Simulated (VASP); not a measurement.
# Ti2SiTe2 (R-3m) in VASP: notebook, part 2 of 2

VASP 6.6.1. Earlier steps stand in the parts before.

### 4 Relaxation of cell and atoms, PBE

This run uses another cell than the first one, of 23.41 Å³/atom, 1.089 times its volume.

INCAR reads:

```
SYSTEM = Ti2SiTe2
PREC = Normal
ENCUT = 520
EDIFF = 1E-4
ISMEAR = 0
SIGMA = 0.15
LREAL = .FALSE.
LASPH = .TRUE.
NELM = 60
ALGO = Fast
ISIF = 3
LWAVE = .FALSE.
LCHARG = .FALSE.
GGA = PE
IBRION = 2
NSW = 24
EDIFFG = -0.08
KPAR = 2
```

KPOINTS reads:

```
regular mesh
0
G
  4 4 2
  0 0 0
```

POSCAR reads:

```
Ti2SiTe2
1.0
    4.3653867600      0.0000000000      0.0000000000
   -2.1826933800      3.7805358300      0.0000000000
    0.0000000000      0.0000000000      7.0929597800
Ti Si Te
2 1 2
Direct
    0.0000000000      0.0000000000      0.9947784500
    0.6666666700      0.3333333300      0.6304441700
    0.3333333300      0.6666666700      0.3678844900
    0.6666666700      0.3333333300      0.2382995600
    0.3333333300      0.6666666700      0.7685953400
```

Potentials or basis: VASP PAW PBE potentials, release 64 (Ti_sv, Si, Te).

Run with:

```
$ cat potpaw_PBE.64/Ti_sv/POTCAR potpaw_PBE.64/Si/POTCAR potpaw_PBE.64/Te/POTCAR > POTCAR
$ mpirun -np 2 vasp_std > vasp.out
```

OUTCAR:

```text
SYSTEM = Ti2SiTe2
   PREC = Normal
   ENCUT = 520
   EDIFF = 1E-4
   ISMEAR = 0
   LREAL = .FALSE.
   LASPH = .TRUE.
   NELM = 60
   ISIF = 3
   GGA = PE
   IBRION = 2
   NSW = 24
   EDIFFG = -0.08

 ion  position               nearest neighbor table
   1  0.000  0.000  0.995-   5 2.99   5 2.99   5 2.99   4 3.06   4 3.06   4 3.06
   2  0.667  0.333  0.630-   5 2.70   5 2.70   5 2.70   4 2.78
   3  0.333  0.667  0.368-   4 2.68   4 2.68   4 2.68   5 2.84
   4  0.667  0.333  0.238-   3 2.68   3 2.68   3 2.68   2 2.78   1 3.06   1 3.06   1 3.06
   5  0.333  0.667  0.769-   2 2.70   2 2.70   2 2.70   3 2.84   1 2.99   1 2.99   1 2.99

  LATTYP: Found a hexagonal cell.
 ALAT       =     4.3653867600
 C/A-ratio  =     1.6248181822

  Lattice vectors:

 A1 = (   4.3653867600,   0.0000000000,   0.0000000000)
 A2 = (  -2.1826933800,   3.7805358300,   0.0000000000)
 A3 = (   0.0000000000,   0.0000000000,   7.0929597800)

Analysis of symmetry for initial positions (statically):
=====================================================================
 Subroutine PRICEL returns:
 Original cell was already a primitive cell.

 Routine SETGRP: Setting up the symmetry group for a
 hexagonal supercell.

 Subroutine GETGRP returns: Found  6 space group operations
 (whereof  6 operations were pure point group operations)
 out of a pool of 24 trial point group operations.

The static configuration has the point symmetry C_3v.

Analysis of symmetry for dynamics (positions and initial velocities):
[... 262 lines left out ...]
  free  energy   TOTEN  =       -26.9911011182 eV

  energy  without entropy=      -26.9499161545  energy(sigma->0) =      -26.97050864

 E-fermi :   7.3950     XC(G=0):  -9.9835

 val. band max:        7.3737199635   @ k =   0.0000   0.0000   0.0000
 cond. band min:       7.4072285605   @ k =   0.0000   0.0000   0.5000
 fundamental gap:      0.0335085970
 Fermi energy:         7.3949761701

 k-point     1 :       0.0000    0.0000    0.0000
  band No.  band energies     occupation
      1     -50.2971      2.00000
      2     -50.0660      2.00000
      3     -26.6219      2.00000
      4     -26.6219      2.00000
      5     -26.4712      2.00000
      6     -26.4210      2.00000
[... 205 lines left out ...]
     23       8.0073      0.00000
     24       8.1541      0.00000

[... ionic steps 4 to 19 ...]

--------------------------------------- Ionic step       20  -------------------------------------------

 number of electron      39.9999999 magnetization

------------------------ aborting loop because EDIFF is reached ----------------------------------------
[... 73 lines left out ...]
--------------------------------------- Ionic step       22  -------------------------------------------

 number of electron      40.0000016 magnetization

 Free energy of the ion-electron system (eV)
  ---------------------------------------------------
  ext. energy  EPLUGINS =         0.00000000
  ---------------------------------------------------
  free energy    TOTEN  =       -28.17847697 eV

  energy without entropy =      -28.12726325  energy(sigma->0) =      -28.15287011

 E-fermi :   8.1320     XC(G=0): -10.2909

 val. band max:        8.1263682030   @ k =   0.2500   0.2500   0.5000
 cond. band min:       8.1351000915   @ k =   0.0000   0.0000   0.0000
 fundamental gap:      0.0087318885
 Fermi energy:         8.1320468892

 k-point     1 :       0.0000    0.0000    0.0000
  band No.  band energies     occupation
      1     -49.4972      2.00000
      2     -49.1883      2.00000
      3     -25.8151      2.00000
      4     -25.8151      2.00000
      5     -25.7050      2.00000
      6     -25.5510      2.00000
[... 237 lines left out ...]
  FREE ENERGIE OF THE ION-ELECTRON SYSTEM (eV)
  ---------------------------------------------------
  free  energy   TOTEN  =       -28.1784769741 eV

  energy  without entropy=      -28.1272632536  energy(sigma->0) =      -28.15287011

 reached required accuracy - stopping structural energy minimisation
```

OSZICAR:

```text
N       E                     dE             d eps       ncg     rms          rms(c)
DAV:   1     0.385604950470E+03    0.38560E+03   -0.18563E+04   384   0.164E+03
DAV:   2     0.202461957607E+02   -0.36536E+03   -0.36226E+03   392   0.452E+02
DAV:   3    -0.258400304458E+02   -0.46086E+02   -0.45589E+02   672   0.136E+02
[... 364 lines left out ...]
RMM:   3    -0.281783849255E+02   -0.96278E-03   -0.15365E-02   551   0.108E+00    0.152E-01
RMM:   4    -0.281783258938E+02    0.59032E-04   -0.44537E-03   549   0.556E-01    0.785E-02
RMM:   5    -0.281783664915E+02   -0.40598E-04   -0.20500E-03   528   0.337E-01    0.366E-02
RMM:   6    -0.281784396641E+02   -0.73173E-04   -0.10674E-03   392   0.201E-01    0.283E-02
RMM:   7    -0.281784769741E+02   -0.37310E-04   -0.55967E-04   343   0.151E-01
  22 F= -.28178477E+02 E0= -.28152870E+02  d E =-.265691E-02
```

Wall time 1.9 min (2 MPI ranks of Intel Xeon 6975P-C (Granite Rapids), shared host); peak memory 0.17 GiB.

Results:

| Property | Result |
| --- | --- |
| Free energy | -28.1785 eV |
| Relaxed volume | 22.55 Å³/atom |
| Relaxed cell | a = 3.941 Å, b = 3.941 Å, c = 8.383 Å, α = 90.00°, β = 90.00°, γ = 120.00° |
| Space group after relaxing (to 0.05 Å) | P3m1 (No. 156) |
| Energy gained by relaxing | 416.3 meV/atom |
| Ionic steps | 22 |
| Pressure after relaxing | 0.0 GPa |
| Largest force after relaxing | 0.050 eV/Å |
| Band gap on the k mesh | none (metal or under the smearing width) |

Forces in eV/Å, atoms in the order of the input:
```
Ti   0.000  0.000  0.011
Ti   0.000  0.000 -0.050
Si   0.000  0.000 -0.009
Te   0.000  0.000  0.029
Te   0.000  0.000  0.020
```

The path:
| step | energy change (eV) | largest force (eV/Å) | pressure (GPa) | volume (Å³) |
| --- | --- | --- | --- | --- |
| 1 | 0.0000 | 2.3091 | -0.90 | 117.06 |
| 2 | -0.4326 | 1.5341 | -1.04 | 114.84 |
| 3 | -0.8943 | 1.2198 | 0.89 | 110.64 |
| 4 | -0.9074 | 1.2630 | 1.52 | 109.76 |
| 5 | -1.2460 | 1.1288 | -0.01 | 112.82 |
| 6 | -1.3564 | 1.8668 | 0.90 | 121.69 |
| 7 | -1.5482 | 1.4361 | -0.79 | 117.21 |
| 8 | -1.8257 | 0.8926 | 1.45 | 115.23 |
| 9 | -1.8268 | 0.9378 | 1.44 | 115.17 |
| 10 | -1.9526 | 0.5367 | -2.74 | 121.02 |
| 11 | -1.9596 | 0.5895 | -2.23 | 119.95 |
| 12 | -2.0280 | 0.6626 | 0.91 | 113.36 |
| 13 | -2.0359 | 0.6417 | 0.33 | 114.93 |
| 14 | -2.0682 | 0.1978 | -0.77 | 114.71 |
| 15 | -2.0690 | 0.1948 | -0.86 | 114.69 |
| 16 | -2.0754 | 0.1393 | 0.93 | 110.98 |
| 17 | -2.0790 | 0.1523 | 0.37 | 112.32 |
| 18 | -2.0790 | 0.1565 | 0.43 | 112.49 |
| 19 | -2.0760 | 0.1436 | -0.24 | 113.58 |
| 20 | -2.0787 | 0.1476 | -0.09 | 112.68 |
| 21 | -2.0790 | 0.1318 | 0.01 | 112.54 |
| 22 | -2.0816 | 0.0505 | 0.01 | 112.76 |

Final structure:
```cif
data_structure
_symmetry_space_group_name_H-M 'P 1'
_symmetry_Int_Tables_number 1
_cell_length_a 3.9409
_cell_length_b 3.9409
_cell_length_c 8.3835
_cell_angle_alpha 90.000
_cell_angle_beta 90.000
_cell_angle_gamma 120.000
_cell_volume 112.76
loop_
_atom_site_label
_atom_site_type_symbol
_atom_site_fract_x
_atom_site_fract_y
_atom_site_fract_z
_atom_site_occupancy
Ti1 Ti 0.00000 0.00000 0.99666 1
Ti2 Ti 0.66667 0.33333 0.56903 1
Si1 Si 0.33333 0.66667 0.44896 1
Te1 Te 0.66667 0.33333 0.19521 1
Te2 Te 0.33333 0.66667 0.79014 1
```

Caveat: the k mesh is coarse (spacing up to 0.44 Å⁻¹), so the values aren't converged; the relaxation stopped at a loose force limit of 0.08 eV/Å, so its end isn't a converged minimum.

### 5 Relaxation of cell and atoms, PBE

This run uses another cell than the first one, of 25.57 Å³/atom, 1.189 times its volume.

INCAR is that of step 4.

KPOINTS is that of step 4.

POSCAR reads:

```
Ti2SiTe2
1.0
    4.3944514400      0.0000000000      0.0000000000
   -2.1972257200      3.8057065800      0.0000000000
    0.0000000000      0.0000000000      7.6451603600
Ti Si Te
2 1 2
Direct
    0.6666666700      0.3333333300      0.2264030000
    0.6666666700      0.3333333300      0.7735970000
    0.0000000000      0.0000000000      0.5000000000
    0.0000000000      0.0000000000      0.0000000000
    0.3333333300      0.6666666700      0.5000000000
```

Run with:

```
$ cat potpaw_PBE.64/Ti_sv/POTCAR potpaw_PBE.64/Si/POTCAR potpaw_PBE.64/Te/POTCAR > POTCAR
$ mpirun -np 2 vasp_std > vasp.out
```

It took 3.1 min on 2 MPI ranks of Intel Xeon 6975P-C (Granite Rapids), shared host; peak memory 0.2 GiB.

Results (log left out):

```
Free energy                            : -27.7072 eV
Relaxed volume                         : 22.02 Å³/atom
Relaxed cell                           : a = 4.626 Å, b = 4.626 Å, c = 5.941 Å, α = 90.00°, β = 90.00°, γ = 120.00°
Space group after relaxing (to 0.05 Å) : P-6m2 (No. 187)
Energy gained by relaxing              : 554.3 meV/atom
Ionic steps                            : 19
Pressure after relaxing                : 0.0 GPa
Largest force after relaxing           : 0.016 eV/Å
Band gap on the k mesh                 : none (metal or under the smearing width)
```

Forces on the atoms (eV/Å):
```
Ti   0.000  0.000 -0.016
Ti   0.000  0.000  0.016
Si   0.000  0.000  0.000
Te   0.000  0.000  0.000
Te   0.000  0.000  0.000
```

Stress tensor (GPa, compression positive):
```
-0.10  0.00  0.00
 0.00 -0.10  0.00
 0.00  0.00  0.22
```

The path:
| step | energy change (eV) | largest force (eV/Å) | pressure (GPa) | volume (Å³) |
| --- | --- | --- | --- | --- |
| 1 | 0.0000 | 0.4534 | -4.75 | 127.86 |
| 2 | -0.8246 | 1.2049 | -0.82 | 114.01 |
| 3 | -1.0552 | 1.5198 | 2.93 | 107.16 |
| 4 | -1.3538 | 1.9657 | 14.17 | 93.75 |
| 5 | -1.5425 | 1.9139 | 15.31 | 92.48 |
| 6 | -1.6060 | 1.7780 | 17.24 | 90.49 |
| 7 | -1.9121 | 1.5620 | 12.83 | 93.33 |
| 8 | -2.3835 | 1.0904 | 5.20 | 102.16 |
| 9 | -2.0156 | 1.0452 | -7.69 | 121.41 |
| 10 | -2.4029 | 1.0259 | -2.32 | 109.45 |
| 11 | -2.4231 | 1.0394 | -1.43 | 107.44 |
| 12 | -2.4263 | 1.0561 | -0.13 | 105.58 |
| 13 | -2.4272 | 1.0431 | -0.32 | 105.98 |
| 14 | -2.4725 | 1.0700 | -0.46 | 106.09 |
| 15 | -2.5866 | 1.0613 | -0.43 | 106.42 |
| 16 | -2.6852 | 0.7667 | 0.46 | 106.96 |
| 17 | -2.7458 | 0.4117 | 0.61 | 107.74 |
| 18 | -2.7673 | 0.0728 | 0.99 | 108.52 |
| 19 | -2.7714 | 0.0162 | 0.00 | 110.11 |

Final structure:
```
Ti Si Te
1.0
     4.62595    0.00000    0.00000
    -2.31297    4.00619    0.00000
     0.00000    0.00000    5.94134
Ti Si Te
2 1 2
Direct
  0.66667 0.33333 0.28786
  0.66667 0.33333 0.71214
  0.00000 0.00000 0.50000
  0.00000 0.00000 0.00000
  0.33333 0.66667 0.50000
```

Levels at points of the mesh, in eV from the Fermi level:
```tsv
k point	band 18	band 19	band 20	band 21	band 22	band 23
(0.00, 0.00, 0.00)	-2.14	-1.49	-1.35	-0.28	-0.28	1.55
(0.50, 0.00, 0.00)	-0.92	-0.72	0.23	0.46	0.54	1.16
(0.00, 0.00, 0.50)	-2.35	-2.08	-0.29	-0.09	0.22	0.22
(0.50, 0.00, 0.50)	-1.33	-0.68	-0.27	0.25	0.51	0.53
```

Caveat: the k mesh is coarse (spacing up to 0.41 Å⁻¹), so the values aren't converged; the relaxation stopped at a loose force limit of 0.08 eV/Å, so its end isn't a converged minimum. Spin-orbit coupling is left out, which matters for the levels of Te.

### 6 Summary

```tsv
k mesh	gap on the mesh (eV)	pressure (GPa)	relaxed volume (Å³/atom)	largest force (eV/Å)
4 × 4 × 4	none	-0.1	22.76	0.07
3 × 3 × 4	none	0.1	23.49	0.04
4 × 4 × 2	none	0.0	22.02	0.02
```

Alike in all rows: task relaxation of cell and atoms; level PBE; potentials or basis VASP PAW PBE potentials, release 64 (Ti_sv, Si, Te); no spin polarisation; cell relaxed; cutoff (eV) 520; smearing gaussian 0.15 eV; the mesh is coarse, so values aren't converged.

Caveats: all runs use coarse meshes; the relaxation stopped at a loose force limit of 0.08 eV/Å, so its end isn't a converged minimum.

Total energies depend on the potentials used, so only differences within one code and one set of settings carry meaning.
